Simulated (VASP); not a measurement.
Method: r2SCAN meta-GGA, VASP's PBE PAW potentials (set 64) (plane waves; VASP).

Input for VASP

File POSCAR:
```
ICl3
1.0
  5.5209841264  -0.0587081158  -0.0418002848
  0.8561439425   5.7333192232  -0.0061442463
  1.5604682740   2.3768013177   7.8518083979
I Cl
2 6
Cartesian
  1.2928664611   0.4385138511   1.4486051443
  6.6447298818   7.6128985740   6.3552587225
  5.6366290266   4.3936519488   1.0219236265
  2.3009673163   3.6577604763   6.7819402403
  2.4979616942   5.2698413268   3.6093073388
  5.4396346487   2.7815710983   4.1945565280
  4.8555787303   6.0414612317   6.2280073719
  3.0820176126   2.0099511934   1.5758564949
```

### INCAR
```
# general
SYSTEM  = ICl3
PREC    = Accurate
ENCUT   = 400   # plane-wave cut-off (eV)
LREAL   = F   # projection in real space or not
LASPH   = T

# electronic loop
EDIFF   = 1E-6   # SCF stop (eV)
NELM    = 100   # most electronic steps
ALGO    = Normal   # blocked Davidson
LMAXMIX = 4   # l cut-off of mixed one-centre charges
LMIXTAU = T

# smearing
ISMEAR  = 0
SIGMA   = 0.05

# functional
METAGGA = R2SCAN

# ions
IBRION  = 2   # conjugate gradients
NSW     = 60
ISIF    = 3
EDIFFG  = -0.02   # ionic stop

# output
LWAVE   = F
LCHARG  = F
```

File KPOINTS:
```
Automatic mesh
0
Gamma
4 4 3
0 0 0
```

POTCAR, in this order: I Cl (PBE.64 set). Program: vasp_std.

What VASP printed:

OUTCAR:
```
 ion  position               nearest neighbor table
   1  0.182  0.001  0.185-   5 2.37   8 2.38   3 2.69   4 2.71
   2  0.818  0.999  0.815-   6 2.37   7 2.38   4 2.69   3 2.71
   3  0.871  0.719  0.135-   1 2.69   2 2.71
   4  0.129  0.281  0.865-   2 2.69   1 2.71
   5  0.209  0.730  0.461-   1 2.37
   6  0.791  0.270  0.539-   2 2.37
   7  0.541  0.729  0.797-   2 2.38
   8  0.459  0.271  0.203-   1 2.38
  LATTYP: Found a triclinic cell.
 ALAT       =     5.5214544851
 B/A-ratio  =     2.9702932473
 C/A-ratio  =     1.3469352145
 COS(alpha) =     0.0043626113
 COS(beta)  =     0.6355077873
 COS(gamma) =     0.6803274750
 Subroutine PRICEL returns:
 Original cell was already a primitive cell.
 Subroutine GETGRP returns: Found  2 space group operations
The static configuration has the point symmetry S_2 .
The dynamic configuration has the point symmetry S_2 .
 Subroutine INISYM returns: Found  2 space group operations
 Subroutine IBZKPT returns following result:
 Found     26 irreducible k-points:

 Following reciprocal coordinates:
            Coordinates               Weight
  0.000000  0.000000  0.000000      1.000000
  0.250000  0.000000  0.000000      2.000000
  0.500000  0.000000  0.000000      1.000000
  0.000000  0.250000 -0.000000      2.000000
  0.250000  0.250000  0.000000      2.000000
  0.500000  0.250000  0.000000      2.000000
 -0.250000  0.250000 -0.000000      2.000000
  0.000000  0.500000 -0.000000      1.000000
  0.250000  0.500000  0.000000      2.000000
  0.500000  0.500000  0.000000      1.000000
 -0.000000  0.000000  0.333333      2.000000
  0.250000  0.000000  0.333333      2.000000
  0.500000  0.000000  0.333333      2.000000
 -0.250000 -0.000000  0.333333      2.000000
  0.000000  0.250000  0.333333      2.000000
  0.250000  0.250000  0.333333      2.000000
  0.500000  0.250000  0.333333      2.000000
 -0.250000  0.250000  0.333333      2.000000
  0.000000  0.500000  0.333333      2.000000
  0.250000  0.500000  0.333333      2.000000
  0.500000  0.500000  0.333333      2.000000
 -0.250000  0.500000  0.333333      2.000000
  0.000000 -0.250000  0.333333      2.000000
  0.250000 -0.250000  0.333333      2.000000
  0.500000 -0.250000  0.333333      2.000000
 -0.250000 -0.250000  0.333333      2.000000
   k-points           NKPTS =     26   k-points in BZ     NKDIM =     26   number of bands    NBANDS=     33
   number of dos      NEDOS =    301   number of ions     NIONS =      8
   total plane-waves  NPLWV =  77760
   dimension x,y,z NGX =    36 NGY =   40 NGZ =   54
   dimension x,y,z NGXF=    72 NGYF=   80 NGZF=  108
   ions per type =               2   6
   PREC   = accura    normal or accurate (medium, high low for compatibility)
   ISTART =      0    job   : 0-new  1-cont  2-samecut
   ICHARG =      2    charge: 1-file 2-atom 10-const
   ISPIN  =      1    spin polarized calculation?
   LNONCOLLINEAR =      F non collinear calculations
   LSORBIT =      F    spin-orbit coupling
   INIWAV =      1    electr: 0-lowe 1-rand  2-diag
   ENCUT  =  400.0 eV  29.40 Ry    5.42 a.u.   9.00  9.45 13.62*2*pi/ulx,y,z
   NELM   =    100;   NELMIN=  2; NELMDL= -5     # of ELM steps
   EDIFF  = 0.1E-05   stopping-criterion for ELM
   LREAL  =      F    real-space projection
   NLSPLINE    = F    spline interpolate recip. space projectors
   LMAXMIX     =    4 max onsite mixed and CHGCAR
   VOSKOWN=      0    Vosko Wilk Nusair interpolation
   EDIFFG = -.2E-01   stopping-criterion for IOM
   NSW    =     60    number of steps for IOM
...
```

**OSZICAR**
```
...
DAV:   4    -0.875550684480E+02    0.13539E-04   -0.17325E-04  1732   0.816E-02    0.250E-02
DAV:   5    -0.875550813595E+02   -0.12911E-04   -0.46447E-05  1720   0.582E-02    0.219E-02
DAV:   6    -0.875550791291E+02    0.22304E-05   -0.29516E-05  1717   0.432E-02    0.139E-02
DAV:   7    -0.875550885397E+02   -0.94107E-05   -0.13331E-05  1730   0.294E-02    0.255E-03
DAV:   8    -0.875550914396E+02   -0.28998E-05   -0.37150E-06  1472   0.155E-02    0.169E-03
DAV:   9    -0.875550923258E+02   -0.88629E-06   -0.29568E-07   920   0.429E-03
   6 F= -.87555092E+02 E0= -.87555092E+02  d E =-.713979E-03
       N       E                     dE             d eps       ncg     rms          rms(c)
DAV:   1    -0.875562200622E+02   -0.11286E-02   -0.19410E-01  1716   0.208E+00    0.321E-01
DAV:   2    -0.875557886024E+02    0.43146E-03   -0.91250E-03  1964   0.527E-01    0.135E-01
DAV:   3    -0.875555955383E+02    0.19306E-03   -0.77048E-04  1919   0.170E-01    0.910E-02
DAV:   4    -0.875555647159E+02    0.30822E-04   -0.45851E-04  1732   0.133E-01    0.406E-02
DAV:   5    -0.875556018726E+02   -0.37157E-04   -0.12804E-04  1720   0.960E-02    0.353E-02
DAV:   6    -0.875555969157E+02    0.49569E-05   -0.82295E-05  1719   0.717E-02    0.224E-02
DAV:   7    -0.875556250253E+02   -0.28110E-04   -0.36413E-05  1731   0.484E-02    0.401E-03
DAV:   8    -0.875556327001E+02   -0.76748E-05   -0.98454E-06  1737   0.248E-02    0.287E-03
DAV:   9    -0.875556348650E+02   -0.21649E-05   -0.55262E-07   923   0.620E-03    0.180E-03
DAV:  10    -0.875556347766E+02    0.88450E-07   -0.17333E-07   907   0.313E-03
   7 F= -.87555635E+02 E0= -.87555635E+02  d E =-.125643E-02
       N       E                     dE             d eps       ncg     rms          rms(c)
DAV:   1    -0.875558415360E+02   -0.20667E-03   -0.76072E-02  1716   0.128E+00    0.257E-01
DAV:   2    -0.875561278281E+02   -0.28629E-03   -0.38246E-03  1957   0.334E-01    0.681E-02
DAV:   3    -0.875561075275E+02    0.20301E-04   -0.16900E-04  1767   0.933E-02    0.453E-02
DAV:   4    -0.875560703922E+02    0.37135E-04   -0.17247E-04  1870   0.830E-02    0.147E-02
DAV:   5    -0.875561072100E+02   -0.36818E-04   -0.51600E-05  1720   0.581E-02    0.100E-02
DAV:   6    -0.875561047293E+02    0.24807E-05   -0.19698E-05  1735   0.345E-02    0.897E-03
DAV:   7    -0.875561134862E+02   -0.87569E-05   -0.53513E-06  1738   0.179E-02    0.236E-03
DAV:   8    -0.875561138099E+02   -0.32371E-06   -0.15530E-06   902   0.100E-02
   8 F= -.87556114E+02 E0= -.87556114E+02  d E =-.479033E-03
       N       E                     dE             d eps       ncg     rms          rms(c)
DAV:   1    -0.875561042567E+02    0.92295E-05   -0.20246E-02  1716   0.663E-01    0.132E-01
DAV:   2    -0.875561816294E+02   -0.77373E-04   -0.10159E-03  1958   0.172E-01    0.352E-02
DAV:   3    -0.875561768082E+02    0.48212E-05   -0.43760E-05  1768   0.475E-02    0.234E-02
DAV:   4    -0.875561665472E+02    0.10261E-04   -0.45621E-05  1872   0.424E-02    0.757E-03
DAV:   5    -0.875561761887E+02   -0.96414E-05   -0.13028E-05  1722   0.296E-02    0.517E-03
DAV:   6    -0.875561751463E+02    0.10424E-05   -0.51866E-06  1690   0.180E-02    0.466E-03
DAV:   7    -0.875561777230E+02   -0.25768E-05   -0.13946E-06   911   0.951E-03    0.147E-03
DAV:   8    -0.875561776822E+02    0.40829E-07   -0.51673E-07   902   0.536E-03
   9 F= -.87556178E+02 E0= -.87556178E+02  d E =-.542906E-03
       N       E                     dE             d eps       ncg     rms          rms(c)
DAV:   1    -0.875562941536E+02   -0.11643E-03   -0.49512E-02  1812   0.102E+00    0.955E-02
DAV:   2    -0.875564600769E+02   -0.16592E-03   -0.22788E-03  1958   0.250E-01    0.517E-02
DAV:   3    -0.875564752648E+02   -0.15188E-04   -0.89564E-05  1843   0.642E-02    0.404E-02
DAV:   4    -0.875564594110E+02    0.15854E-04   -0.52677E-05  1864   0.431E-02    0.181E-02
DAV:   5    -0.875564673386E+02   -0.79276E-05   -0.22272E-05  1719   0.381E-02    0.135E-02
DAV:   6    -0.875564618185E+02    0.55201E-05   -0.18069E-05  1718   0.333E-02    0.782E-03
DAV:   7    -0.875564714337E+02   -0.96152E-05   -0.26745E-06  1121   0.133E-02    0.405E-03
DAV:   8    -0.875564715142E+02   -0.80483E-07   -0.96875E-07   896   0.751E-03
  10 F= -.87556472E+02 E0= -.87556472E+02  d E =-.293832E-03
       N       E                     dE             d eps       ncg     rms          rms(c)
DAV:   1    -0.875551216595E+02    0.13498E-02   -0.43945E-01  1812   0.304E+00    0.284E-01
DAV:   2    -0.875566585863E+02   -0.15369E-02   -0.20277E-02  1958   0.744E-01    0.155E-01
DAV:   3    -0.875568021977E+02   -0.14361E-03   -0.80071E-04  1842   0.193E-01    0.121E-01
DAV:   4    -0.875566675598E+02    0.13464E-03   -0.45366E-04  1862   0.126E-01    0.545E-02
DAV:   5    -0.875567382628E+02   -0.70703E-04   -0.19908E-04  1717   0.114E-01    0.402E-02
DAV:   6    -0.875567006285E+02    0.37634E-04   -0.16451E-04  1718   0.100E-01    0.235E-02
DAV:   7    -0.875567901807E+02   -0.89552E-04   -0.24914E-05  1752   0.399E-02    0.126E-02
DAV:   8    -0.875567906530E+02   -0.47233E-06   -0.78655E-06  1735   0.210E-02
  11 F= -.87556791E+02 E0= -.87556791E+02  d E =-.612971E-03
       N       E                     dE             d eps       ncg     rms          rms(c)
DAV:   1    -0.875565633614E+02    0.22682E-03   -0.11070E-01  1716   0.151E+00    0.224E-01
DAV:   2    -0.875570223608E+02   -0.45900E-03   -0.51192E-03  1945   0.384E-01    0.689E-02
DAV:   3    -0.875570887812E+02   -0.66420E-04   -0.19277E-04  1727   0.105E-01    0.495E-02
DAV:   4    -0.875570097764E+02    0.79005E-04   -0.18246E-04  1807   0.883E-02    0.169E-02
DAV:   5    -0.875570910996E+02   -0.81323E-04   -0.75810E-05  1720   0.694E-02    0.110E-02
DAV:   6    -0.875570855457E+02    0.55539E-05   -0.17590E-05  1744   0.320E-02    0.937E-03
DAV:   7    -0.875570964543E+02   -0.10909E-04   -0.59847E-06  1735   0.188E-02    0.186E-03
DAV:   8    -0.875570961577E+02    0.29659E-06   -0.13731E-06   899   0.986E-03
  12 F= -.87557096E+02 E0= -.87557096E+02  d E =-.305505E-03
       N       E                     dE             d eps       ncg     rms          rms(c)
DAV:   1    -0.875568852803E+02    0.21117E-03   -0.55862E-02  1716   0.108E+00    0.158E-01
DAV:   2    -0.875571230047E+02   -0.23772E-03   -0.25892E-03  1947   0.273E-01    0.486E-02
DAV:   3    -0.875571555435E+02   -0.32539E-04   -0.96220E-05  1728   0.739E-02    0.349E-02
DAV:   4    -0.875571190953E+02    0.36448E-04   -0.88202E-05  1809   0.611E-02    0.120E-02
DAV:   5    -0.875571561016E+02   -0.37006E-04   -0.36372E-05  1722   0.480E-02    0.781E-03
DAV:   6    -0.875571531252E+02    0.29765E-05   -0.92029E-06  1741   0.230E-02    0.675E-03
DAV:   7    -0.875571585953E+02   -0.54702E-05   -0.28567E-06  1130   0.133E-02    0.152E-03
DAV:   8    -0.875571583651E+02    0.23025E-06   -0.83299E-07   899   0.712E-03
  13 F= -.87557158E+02 E0= -.87557158E+02  d E =-.367712E-03
       N       E                     dE             d eps       ncg     rms          rms(c)
DAV:   1    -0.875574924675E+02   -0.33387E-03   -0.58638E-02  1716   0.115E+00    0.275E-01
DAV:   2    -0.875573305456E+02    0.16192E-03   -0.31114E-03  1883   0.299E-01    0.731E-02
DAV:   3    -0.875572976651E+02    0.32881E-04   -0.19645E-04  1820   0.876E-02    0.487E-02
DAV:   4    -0.875572864446E+02    0.11221E-04   -0.14721E-04  1792   0.731E-02    0.223E-02
DAV:   5    -0.875572860564E+02    0.38824E-06   -0.30362E-05  1727   0.481E-02    0.209E-02
DAV:   6    -0.875572810972E+02    0.49592E-05   -0.27519E-05  1720   0.431E-02    0.124E-02
DAV:   7    -0.875572927547E+02   -0.11658E-04   -0.12292E-05  1731   0.291E-02    0.244E-03
DAV:   8    -0.875572944744E+02   -0.17197E-05   -0.24715E-06  1130   0.125E-02    0.172E-03
DAV:   9    -0.875572950880E+02   -0.61360E-06   -0.38611E-07   909   0.451E-03
  14 F= -.87557295E+02 E0= -.87557295E+02  d E =-.136723E-03
```

### OUTCAR
```
------------------------ aborting loop because EDIFF is reached ----------------------------------------
  FORCE on cell =-STRESS in cart. coord.  units (eV):
  Direction    XX          YY          ZZ          XY          YZ          ZX
  --------------------------------------------------------------------------------------
  Total       -0.0407823     -0.0466006     -0.0309361     -0.0042927     -0.0062357      0.0068083
  in kB       -0.2566610     -0.2932783     -0.1946943     -0.0270160     -0.0392439      0.0428476
  external PRESSURE =      -0.2482112 kB  Pullay stress =       0.0000000 kB
  volume of cell :      254.58
      direct lattice vectors                 reciprocal lattice vectors
     5.557529704 -0.056617638 -0.018834048     0.179566421 -0.026910346 -0.028176828
     0.864349598  5.761427114  0.005897233     0.001587552  0.173383943 -0.052761922
     1.605183973  2.400561321  7.936919017     0.000424926 -0.000192684  0.125965814
 POSITION                                       TOTAL-FORCE (eV/Angst)
 -----------------------------------------------------------------------------------
      1.30505      0.43810      1.46272        -0.000006      0.006975      0.002417
      6.72202      7.66727      6.46126         0.000006     -0.006975     -0.002417
      5.67630      4.39502      1.07273         0.007421      0.010567     -0.012138
      2.35076      3.71035      6.85126        -0.007421     -0.010567      0.012138
      2.54343      5.31227      3.63258        -0.003855     -0.009652     -0.007461
      5.48363      2.79310      4.29140         0.003855      0.009652      0.007461
      4.94084      6.09122      6.30787         0.009757     -0.001316      0.010793
      3.08623      2.01415      1.61611        -0.009757      0.001316     -0.010793
 -----------------------------------------------------------------------------------
    total drift:                                0.000000     -0.000000     -0.000000
  FREE ENERGIE OF THE ION-ELECTRON SYSTEM (eV)
  ---------------------------------------------------
  free  energy   TOTEN  =       -87.5572950880 eV

  energy  without entropy=      -87.5572950880  energy(sigma->0) =      -87.55729509

 reached required accuracy - stopping structural energy minimisation
```
(Selected blocks of OUTCAR.)

File CONTCAR:
```
ICl3
   1.00000000000000
     5.5575297044863827   -0.0566176384205491   -0.0188340480849139
     0.8643495982537194    5.7614271143199778    0.0058972330215743
     1.6051839728424317    2.4005613209717471    7.9369190167378481
  I               Cl
     2     6
Direct
     0.1813383021872834    0.0008559314429341    0.1847233717777473
     0.8186616978127167    0.9991440685570659    0.8152766282222526
     0.8707758307059599    0.7144375528608138    0.1366920800107575
     0.1292241692940402    0.2855624471391860    0.8633079199892426
     0.2114054736612535    0.7334381279258565    0.4576386211969639
     0.7885945263387466    0.2665618720741434    0.5423613788030363
     0.5455558347248290    0.7311483959086600    0.7955022682795915
     0.4544441652751708    0.2688516040913397    0.2044977317204084
```

File OUTCAR:
```
 val. band max:        0.4119823306   @ k =   0.5000   0.0000   0.3333

 cond. band min:       2.3817086292   @ k =   0.0000   0.5000  -0.0000


 Fermi energy:         0.6541300868

 k-point     1 :       0.0000    0.0000    0.0000
  band No.  band energies     occupation
      1     -16.2074      2.00000
      2     -15.8338      2.00000
      3     -14.5512      2.00000
      4     -14.5112      2.00000
      5     -14.3512      2.00000
      6     -14.1051      2.00000
      7     -11.8834      2.00000
      8     -11.5740      2.00000
      9      -5.0878      2.00000
     10      -4.8258      2.00000
     11      -4.7094      2.00000
     12      -4.5987      2.00000
     13      -3.1837      2.00000
     14      -2.4469      2.00000
     15      -2.4366      2.00000
     16      -2.3455      2.00000
     17      -2.1178      2.00000
     18      -1.9471      2.00000
     19      -1.7646      2.00000
     20      -1.4921      2.00000
     21      -1.3948      2.00000
     22      -1.2143      2.00000
     23      -1.1812      2.00000
     24      -1.1266      2.00000
     25      -1.0384      2.00000
     26      -0.9438      2.00000
     27      -0.2179      2.00000
     28      -0.0941      2.00000
     29       2.9279      0.00000
     30       3.3302      0.00000
     31       3.4418      0.00000
     32       3.6085      0.00000
     33       6.9350      0.00000

 k-point     2 :       0.2500    0.0000    0.0000
  band No.  band energies     occupation
      1     -16.1476      2.00000
      2     -15.8548      2.00000
      3     -14.5512      2.00000
      4     -14.5212      2.00000
      5     -14.4081      2.00000
      6     -14.0775      2.00000
      7     -11.9577      2.00000
      8     -11.5222      2.00000
      9      -5.2166      2.00000
     10      -4.8239      2.00000
     11      -4.7379      2.00000
     12      -4.6234      2.00000
     13      -3.2795      2.00000
     14      -2.7401      2.00000
     15      -2.3667      2.00000
...
```

Energy and stress use the plane-wave basis of the starting cell. Unless said otherwise, spin-orbit coupling is left out, though it shifts the bands of the heavy elements here.

The structure comes from a measured ICl3 entry of the Crystallography Open Database, whose conditions weren't checked. This run relaxes it. Symmetry was kept, so distortions that lower it aren't found. The start is the result of an earlier pass.
